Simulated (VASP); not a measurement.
Calculation: LDA (Ceperley-Alder, Perdew-Zunger), VASP's LDA PAW potentials (set 64) (plane waves; VASP).

VASP ran on this input.

### INCAR
```
LREAL=.False.
NELM=100
SYSTEM=KCl
ALGO=Normal   ! blocked Davidson
LASPH=.True.
ISIF=3
PSTRESS=450   ! kbar
NSW=40
LCHARG=.False.
ISMEAR=0   ! Gaussian
SIGMA=0.05
PREC=Accurate
EDIFF=1E-6
IBRION=2   ! conjugate gradients
LWAVE=.False.
ENCUT=500   ! plane-wave cut-off (eV)
EDIFFG=-0.02
```

**KPOINTS**
```
Regular mesh
0
gamma
 9 9 9
```

POSCAR:
```
KCl
1
   -0.0000000000     2.5617298527     2.5617298527
    2.5617298527     0.0000000000     2.5617298527
    2.5617298527     2.5617298527     0.0000000000
K Cl
1 1
Direct
  1.0000000000   1.0000000000   0.0000000000
  0.5000000000   0.5000000000   0.5000000000
```

POTCAR, in this order: K_sv Cl (LDA.64 set). Program: vasp_std.

What VASP printed:

OUTCAR:
```
 ion  position               nearest neighbor table
   1  0.000  0.000  0.000-   2 2.56   2 2.56   2 2.56   2 2.56   2 2.56   2 2.56
   2  0.500  0.500  0.500-   1 2.56   1 2.56   1 2.56   1 2.56   1 2.56   1 2.56
  LATTYP: Found a face centered cubic cell.
 ALAT       =     5.1234597054
 Subroutine PRICEL returns:
 Original cell was already a primitive cell.
 Subroutine GETGRP returns: Found 48 space group operations
The static configuration has the point symmetry O_h .
The dynamic configuration has the point symmetry O_h .
 Subroutine INISYM returns: Found 48 space group operations
 Subroutine IBZKPT returns following result:
 Found     35 irreducible k-points:

 Following reciprocal coordinates:
            Coordinates               Weight
  0.000000  0.000000  0.000000      1.000000
  0.111111  0.000000  0.000000      8.000000
  0.222222  0.000000  0.000000      8.000000
  0.333333  0.000000  0.000000      8.000000
  0.444444  0.000000  0.000000      8.000000
  0.111111  0.111111  0.000000      6.000000
  0.222222  0.111111  0.000000     24.000000
  0.333333  0.111111  0.000000     24.000000
  0.444444  0.111111  0.000000     24.000000
 -0.444444  0.111111  0.000000     24.000000
 -0.333333  0.111111  0.000000     24.000000
 -0.222222  0.111111  0.000000     24.000000
 -0.111111  0.111111  0.000000     12.000000
  0.222222  0.222222  0.000000      6.000000
  0.333333  0.222222  0.000000     24.000000
  0.444444  0.222222  0.000000     24.000000
 -0.444444  0.222222  0.000000     24.000000
 -0.333333  0.222222  0.000000     24.000000
 -0.222222  0.222222  0.000000     12.000000
  0.333333  0.333333  0.000000      6.000000
  0.444444  0.333333  0.000000     24.000000
 -0.444444  0.333333  0.000000     24.000000
 -0.333333  0.333333  0.000000     12.000000
  0.444444  0.444444  0.000000      6.000000
...
```

File OSZICAR:
```
       N       E                     dE             d eps       ncg     rms          rms(c)
DAV:   1     0.120123131356E+03    0.12012E+03   -0.78276E+03   840   0.127E+03
DAV:   2     0.130905172454E+00   -0.11999E+03   -0.10819E+03   992   0.325E+02
DAV:   3    -0.557778788935E+01   -0.57087E+01   -0.56635E+01  1080   0.640E+01
DAV:   4    -0.577928285800E+01   -0.20149E+00   -0.20122E+00  1328   0.124E+01
DAV:   5    -0.578520473427E+01   -0.59219E-02   -0.59211E-02  1108   0.169E+00    0.147E+01
DAV:   6    -0.550157180495E+01    0.28363E+00   -0.52190E-01  1000   0.566E+00    0.104E+01
DAV:   7    -0.547997532393E+01    0.21596E-01   -0.23164E-01  1188   0.340E+00    0.289E+00
DAV:   8    -0.547495869983E+01    0.50166E-02   -0.41185E-02  1032   0.204E+00    0.265E-01
DAV:   9    -0.547494216207E+01    0.16538E-04   -0.15606E-03  1108   0.404E-01    0.752E-02
DAV:  10    -0.547495770576E+01   -0.15544E-04   -0.19552E-04  1136   0.155E-01    0.589E-02
DAV:  11    -0.547494779200E+01    0.99138E-05   -0.35981E-05  1120   0.637E-02    0.822E-03
DAV:  12    -0.547494796255E+01   -0.17055E-06   -0.64054E-06  1196   0.242E-02
   1 F= 0.39685288E+01 E0= 0.39685288E+01  d E =0.396853E+01
```

File OUTCAR:
```
------------------------ aborting loop because EDIFF is reached ----------------------------------------
  FORCE on cell =-STRESS in cart. coord.  units (eV):
  Direction    XX          YY          ZZ          XY          YZ          ZX
  --------------------------------------------------------------------------------------
  Total        9.4101544      9.4101544      9.4101544     -0.0000000     -0.0000000      0.0000000
  in kB      448.4121266    448.4121266    448.4121266     -0.0000000     -0.0000000      0.0000000
  external PRESSURE =      -1.5878734 kB  Pullay stress =     450.0000000 kB
  volume of cell :       33.62
      direct lattice vectors                 reciprocal lattice vectors
     0.000000000  2.561729853  2.561729853    -0.195180612  0.195180612  0.195180612
     2.561729853  0.000000000  2.561729853     0.195180612 -0.195180612  0.195180612
     2.561729853  2.561729853  0.000000000     0.195180612  0.195180612 -0.195180612
  FREE ENERGIE OF THE ION-ELECTRON SYSTEM (eV)
  ---------------------------------------------------
  free  energy   TOTEN  =        -5.4749479625 eV

  energy  without entropy=       -5.4749479625  energy(sigma->0) =       -5.47494796
  enthalpy is  TOTEN    =         3.9685287762 eV   P V=        9.4434767388

 reached required accuracy - stopping structural energy minimisation
```
(Selected blocks of OUTCAR.)

The compound is KCl in the rock salt structure, which is hypothetical at this pressure: real KCl changes to the CsCl structure well below it, and the relaxation keeps the starting symmetry. It was relaxed first under an external pressure of 45 GPa.
